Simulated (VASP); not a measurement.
Level of theory: PBE GGA, VASP's PBE PAW potentials (set 64) (plane waves; VASP).

VASP ran on this input.

### POSCAR
```
MgAl2O4
1
    0.0000000000     4.1298870000     4.1298870000
    4.1298870000     0.0000000000     4.1298870000
    4.1298870000     4.1298870000     0.0000000000
Mg Al O
2 4 8
Direct
  0.2500000000   0.2500000000   0.2500000000
  0.0000000000   0.0000000000   0.0000000000
  0.1250000000   0.6250000000   0.6250000000
  0.6250000000   0.6250000000   0.1250000000
  0.6250000000   0.1250000000   0.6250000000
  0.6250000000   0.6250000000   0.6250000000
  0.8612800000   0.8612800000   0.8612800000
  0.8338400000   0.3887200000   0.3887200000
  0.8612800000   0.8612800000   0.4161600000
  0.3887200000   0.8338400000   0.3887200000
  0.4161600000   0.8612800000   0.8612800000
  0.3887200000   0.3887200000   0.3887200000
  0.8612800000   0.4161600000   0.8612800000
  0.3887200000   0.3887200000   0.8338400000
```

### KPOINTS
```
Automatic mesh
0
Gamma
4 4 4
0 0 0
```

INCAR:
```
SYSTEM = MgAl2O4
PREC = Accurate; ENCUT = 400; LREAL = Auto
LASPH = .TRUE.
EDIFF = 1E-6; NELM = 100; ALGO = Normal
ISMEAR = 0; SIGMA = 0.05
GGA = PE
ISIF = 2
LWAVE = .FALSE.; LCHARG = .FALSE.
```

POTCAR, in this order: Mg Al O (PBE.64 set). Program: vasp_std.

### Question
What will the output report for the number of irreducible k-points (NKPTS), largest plane-wave count, number of space-group operations, FFT grid (NGX, NGY, NGZ)?

### Answer

```json
{
  "number of irreducible k-points (NKPTS)": "8",
  "largest_plane_wave_count": "2637",
  "number_of_space_group_operations": "48",
  "FFT grid (NGX, NGY, NGZ)": "40 × 40 × 40"
}
```

The structure is a computed database's MgAl2O4 entry (spinel) with its cell rescaled, so the lattice constant isn't the equilibrium one; how it stands against other phases isn't given here. The cell was not relaxed at this level.
